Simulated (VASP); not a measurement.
Calculation: G0W0 on PBE orbitals, VASP's PBE PAW potentials (set 64) (plane waves; VASP 6.6.1).

Input for VASP

**POSCAR**
```
PbI2
1
    4.6126900000     0.0000000000     0.0000000000
   -2.3063450000     3.9947070000     0.0000000000
    0.0000000000     0.0000000000     7.2570300000
Pb I
1 2
Direct
  0.0000000000   0.0000000000   0.0000000000
  0.6666670000   0.3333330000   0.7409500000
  0.3333330000   0.6666670000   0.2590500000
```

### KPOINTS
```
Automatic mesh
0
Gamma
4 4 2
0 0 0
```

**INCAR**
```
SYSTEM = PbI2
PREC = Normal; ENCUT = 500; LREAL = F
LASPH = T; NBANDS = 132
ALGO = EVGW0
ISMEAR = 0; SIGMA = 0.01
GGA = PE
LWAVE = F; LCHARG = F
NELMGW = 1; NOMEGA = 64; ENCUTGW = 170
NBANDSGW = 23; LSPECTRALGW = T
```

POTCAR, in this order: Pb_d_GW I_GW (PBE.64 set). Program: vasp_std. Read from the step before: WAVECAR, WAVEDER.

The run wrote:

File OSZICAR:
```
energies w=
    0.000    0.000    1.435    0.000    2.868    0.000    4.295    0.000
    5.713    0.000    7.121    0.000    8.517    0.000    9.898    0.000
   11.263    0.000   12.612    0.000   13.944    0.000   15.258    0.000
   16.555    0.000   17.836    0.000   19.101    0.000   20.351    0.000
   21.588    0.000   22.812    0.000   24.026    0.000   25.231    0.000
   26.429    0.000   27.622    0.000   28.812    0.000   30.002    0.000
   31.193    0.000   32.389    0.000   33.592    0.000   34.804    0.000
   36.028    0.000   37.269    0.000   38.528    0.000   39.810    0.000
   41.118    0.000   42.457    0.000   43.830    0.000   45.244    0.000
   46.704    0.000   48.215    0.000   49.785    0.000   51.421    0.000
   53.131    0.000   54.927    0.000   56.817    0.000   58.816    0.000
   60.938    0.000   63.201    0.000   65.623    0.000   68.228    0.000
   71.045    0.000   74.106    0.000   77.451    0.000   81.127    0.000
   85.195    0.000   89.727    0.000   94.815    0.000  100.574    0.000
  107.155    0.000  114.752    0.000  123.627    0.000  134.135    0.000
  146.776    0.000  162.268    0.000  181.692    0.000  206.743    0.000
NQ=   1    0.0000    0.0000    0.0000,
 performed        160000 updates of chi_q(r,r)
NQ=   2    0.2500   -0.0000    0.0000,
 performed        466000 updates of chi_q(r,r)
NQ=   3    0.5000   -0.0000    0.0000,
 performed        699000 updates of chi_q(r,r)
NQ=   4    0.2500    0.2500    0.0000,
 performed       1005000 updates of chi_q(r,r)
NQ=   5    0.0000    0.0000    0.5000,
 performed       1165000 updates of chi_q(r,r)
NQ=   6    0.2500   -0.0000    0.5000,
 performed       1471000 updates of chi_q(r,r)
NQ=   7    0.5000   -0.0000    0.5000,
 performed       1704000 updates of chi_q(r,r)
NQ=   8    0.2500    0.2500    0.5000,
 performed       2010000 updates of chi_q(r,r)
 resolving degeneracies of screened two electron integrals
```

OUTCAR:
```


 k-point   1 :       0.0000    0.0000    0.0000
  band No.  KS-energies  QP-energies   sigma(KS)   V_xc(KS)     V^pw_x(r,r')   Z            occupation Imag(sigma)

      1    -137.5193    -163.4944     -29.1017       5.4460     -36.1650       0.7519       2.0000       0.9825
      2     -14.8163     -23.1498     -20.5887      -9.8700     -25.3126       0.7775       2.0000       0.9271
      3     -14.8163     -23.1498     -20.5887      -9.8700     -25.3126       0.7775       2.0000       0.9271
      4     -14.8070     -23.1220     -20.5878      -9.8422     -25.2514       0.7738       2.0000       0.9000
      5     -14.7997     -23.1437     -20.5989      -9.8493     -25.2697       0.7762       2.0000       0.9002
      6     -14.7997     -23.1437     -20.5989      -9.8493     -25.2697       0.7762       2.0000       0.9002
      7     -10.7132     -12.0267     -13.4406     -11.7266     -18.7777       0.7663       2.0000       2.1437
      8     -10.0918     -11.2310     -13.7148     -12.2161     -18.9224       0.7602       2.0000       2.0118
      9      -5.5854      -7.3662     -13.4692     -11.2751     -15.8772       0.8117       2.0000       0.9765
     10       0.2212      -0.8552     -11.7805     -10.4388     -13.1051       0.8022       2.0000       0.4807
     11       0.3342      -0.6459     -12.2805     -11.0478     -13.9708       0.7950       2.0000       0.5374
     12       0.3342      -0.6459     -12.2805     -11.0478     -13.9708       0.7950       2.0000       0.5374
     13       0.4576      -0.5497     -12.3358     -11.0671     -14.0254       0.7940       2.0000       0.5239
     14       0.4576      -0.5497     -12.3358     -11.0671     -14.0254       0.7940       2.0000       0.5239
     15       0.5415      -0.3909     -12.3317     -11.1580     -13.9927       0.7943       2.0000       0.5258
     16       3.7255       4.1753      -8.0651      -8.6122      -5.3545       0.8221       0.0000      -0.4161
     17       4.5831       5.0623      -8.8714      -9.4579      -6.1224       0.8171       0.0000      -0.4551
     18       4.5831       5.0623      -8.8714      -9.4579      -6.1224       0.8171       0.0000      -0.4551
     19       7.4788       7.8981      -6.2452      -6.7446      -3.0886       0.8396       0.0000      -0.5135
     20       8.7250       9.2696      -6.8689      -7.5272      -3.4676       0.8272       0.0000      -0.5977
     21       9.1797       9.7759      -7.0375      -7.7569      -3.5687       0.8287       0.0000      -0.6067
     22       9.1797       9.7759      -7.0375      -7.7569      -3.5687       0.8287       0.0000      -0.6067
     23       9.2226       9.7659      -6.4095      -7.0603      -2.9123       0.8349       0.0000      -0.6963

 k-point   2 :       0.2500   -0.0000    0.0000
  band No.  KS-energies  QP-energies   sigma(KS)   V_xc(KS)     V^pw_x(r,r')   Z            occupation Imag(sigma)

      1    -137.5192    -163.6280     -29.1017       5.4466     -36.1650       0.7557       2.0000       0.9825
      2     -14.8328     -23.1198     -20.5443      -9.8796     -25.2926       0.7771       2.0000       0.9479
      3     -14.8118     -23.1656     -20.5987      -9.8747     -25.3296       0.7790       2.0000       0.9288
      4     -14.8048     -23.1259     -20.5888      -9.8443     -25.2547       0.7745       2.0000       0.9000
      5     -14.7994     -23.1411     -20.5989      -9.8453     -25.2616       0.7757       2.0000       0.8981
      6     -14.7961     -23.1520     -20.6024      -9.8473     -25.2650       0.7769       2.0000       0.8972
      7     -10.4766     -11.7386     -13.5376     -11.8892     -18.8161       0.7655       2.0000       2.0900
      8      -9.9957     -11.1677     -13.8171     -12.2741     -18.9784       0.7595       2.0000       1.9728
      9      -5.7722      -7.5944     -13.4910     -11.2366     -15.9255       0.8083       2.0000       0.9712
     10      -1.1006      -2.3458     -11.4761      -9.9269     -13.4453       0.8037       2.0000       0.6836
     11      -0.5356      -1.6735     -11.6637     -10.2375     -13.4906       0.7979       2.0000       0.6142
     12      -0.2742      -1.3621     -11.9490     -10.5824     -13.7408       0.7961       2.0000       0.5887
     13       0.5325      -0.4397     -12.2627     -11.0390     -13.9186       0.7944       2.0000       0.5215
     14       0.5952      -0.3814     -12.4179     -11.1873     -14.0854       0.7936       2.0000       0.5154
     15       1.0069       0.0430     -12.3871     -11.1804     -13.6561       0.7989       2.0000       0.4402
     16       4.0872       4.5565      -8.2156      -8.7870      -5.4955       0.8213       0.0000      -0.4272
     17       4.8661       5.3901      -8.9855      -9.6268      -6.2299       0.8169       0.0000      -0.4652
     18       4.9478       5.5216      -8.9106      -9.6126      -6.1426       0.8174       0.0000      -0.4690
     19       7.2553       7.6659      -6.4062      -6.8998      -3.2553       0.8321       0.0000      -0.5118
     20       8.4260       8.9293      -6.2997      -6.9049      -3.0279       0.8317       0.0000      -0.5653
     21       8.9155       9.4995      -6.6144      -7.3145      -3.2644       0.8342       0.0000      -0.6227
     22       9.6146      10.2789      -6.7782      -7.5780      -3.2817       0.8306       0.0000      -0.6279
     23      10.1370      10.8458      -6.8430      -7.6984      -3.2721       0.8287       0.0000      -0.6655

 k-point   3 :       0.5000   -0.0000    0.0000
  band No.  KS-energies  QP-energies   sigma(KS)   V_xc(KS)     V^pw_x(r,r')   Z            occupation Imag(sigma)

      1    -137.5191    -163.7207     -29.1017       5.4469     -36.1650       0.7584       2.0000       0.9825
      2     -14.8501     -23.0766     -20.4974      -9.8865     -25.2651       0.7753       2.0000       0.9672
      3     -14.8109     -23.1694     -20.5995      -9.8725     -25.3261       0.7792       2.0000       0.9273
      4     -14.8073     -23.1192     -20.5827      -9.8426     -25.2483       0.7739       2.0000       0.9005
      5     -14.7934     -23.1627     -20.6098      -9.8476     -25.2717       0.7777       2.0000       0.8970
      6     -14.7889     -23.1714     -20.6150      -9.8523     -25.2809       0.7788       2.0000       0.8975
      7     -10.1371     -11.2873     -13.6942     -12.1821     -18.9145       0.7607       2.0000       2.0250
      8      -9.9634     -11.1990     -13.8910     -12.2647     -19.0098       0.7597       2.0000       1.9426
      9      -6.0570      -7.9689     -13.4117     -11.0394     -15.9122       0.8059       2.0000       0.9901
     10      -1.5232      -2.7978     -11.3474      -9.7643     -13.3716       0.8051       2.0000       0.7203
     11      -0.8964      -2.0880     -11.5910     -10.1009     -13.5547       0.7997       2.0000       0.6744
     12      -0.6271      -1.7665     -11.8142     -10.3864     -13.6864       0.7980       2.0000       0.6272
     13      -0.0932      -1.2365     -11.7167     -10.2832     -13.4372       0.7975       2.0000       0.5741
     14       0.5346      -0.4650     -12.3724     -11.1135     -14.0503       0.7939       2.0000       0.5195
     15       0.8385      -0.1551     -12.3122     -11.0666     -13.6827       0.7977       2.0000       0.4617
     16       4.1501       4.6358      -8.1490      -8.7405      -5.4290       0.8212       0.0000      -0.4278
     17       4.9648       5.5076      -8.8912      -9.5553      -6.1527       0.8174       0.0000      -0.4617
     18       5.7912       6.5040      -9.3701     -10.2441      -6.4787       0.8155       0.0000      -0.5303
     19       6.5331       6.8693      -6.2436      -6.6477      -3.2238       0.8321       0.0000      -0.4744
     20       9.1710       9.7116      -6.4328      -7.0830      -3.1431       0.8314       0.0000      -0.6044
     21      10.0246      10.7522      -6.8017      -7.6769      -3.3095       0.8313       0.0000      -0.7000
     22      10.9103      11.7150      -6.8250      -7.7871      -3.2232       0.8363       0.0000      -0.7468
     23      10.9739      11.5359      -6.1450      -6.8166      -2.4693       0.8368       0.0000      -0.7435

 k-point   4 :       0.2500    0.2500    0.0000
  band No.  KS-energies  QP-energies   sigma(KS)   V_xc(KS)     V^pw_x(r,r')   Z            occupation Imag(sigma)

      1    -137.5192    -163.6929     -29.1017       5.4468     -36.1650       0.7576       2.0000       0.9825
      2     -14.8395     -23.0986     -20.5241      -9.8845     -25.2834       0.7763       2.0000       0.9577
      3     -14.8203     -23.1393     -20.5744      -9.8773     -25.3133       0.7777       2.0000       0.9379
      4     -14.8010     -23.1376     -20.5931      -9.8448     -25.2567       0.7756       2.0000       0.8989
      5     -14.7987     -23.1508     -20.6005      -9.8454     -25.2631       0.7766       2.0000       0.8976
      6     -14.7914     -23.1638     -20.6107      -9.8496     -25.2744       0.7780       2.0000       0.8973
      7     -10.1567     -11.3509     -13.7101     -12.1415     -18.9147       0.7613       2.0000       2.0160
      8      -9.9426     -11.1349     -13.8778     -12.3080     -19.0131       0.7595       2.0000       1.9525
      9      -6.0504      -7.9623     -13.4198     -11.0493     -15.9132       0.8065       2.0000       0.9868
     10      -1.2458      -2.5035     -11.4544      -9.8917     -13.4506       0.8048       2.0000       0.6968
     11      -1.1283      -2.3430     -11.4800      -9.9691     -13.4123       0.8039       2.0000       0.6734
     12      -0.5105      -1.6264     -11.7697     -10.3715     -13.5744       0.7981       2.0000       0.6051
     13      -0.2450      -1.3789     -11.7079     -10.2836     -13.5106       0.7961       2.0000       0.5921
     14       0.2391      -0.8014     -12.0505     -10.7413     -13.7691       0.7948       2.0000       0.5469
     15       0.7945      -0.2172     -12.1858     -10.9203     -13.5129       0.7995       2.0000       0.4600
     16       5.1235       5.7226      -9.1110      -9.8454      -6.2950       0.8158       0.0000      -0.4845
     17       5.1264       5.7665      -9.0237      -9.8078      -6.2208       0.8163       0.0000      -0.4753
     18       5.4518       6.0705      -9.1443      -9.9019      -6.3251       0.8167       0.0000      -0.5023
     19       7.5501       7.9563      -6.1652      -6.6533      -3.0264       0.8323       0.0000      -0.5174
     20       7.7995       8.3029      -6.6610      -7.2685      -3.3960       0.8287       0.0000      -0.5423
     21       9.1711       9.7726      -6.7373      -7.4602      -3.4529       0.8321       0.0000      -0.6119
     22      10.5417      11.2252      -6.4995      -7.3199      -2.9562       0.8331       0.0000      -0.7214
     23      11.0261      11.7894      -6.7724      -7.6901      -3.1057       0.8317       0.0000      -0.7220

...
```
(Selected blocks of OUTCAR.)

The mesh is coarse and the basis finite, so the quasiparticle values are not converged. VASP warned that its frequency grid is unfit for quasiparticle energies.

The structure comes from a computed database's PbI2 entry (P-3m1); how it stands against other phases isn't given here. The cell was not relaxed at this level. The k-mesh is coarse (spacing up to 0.43 per Å, 2π included), so the numbers may not be converged in it.
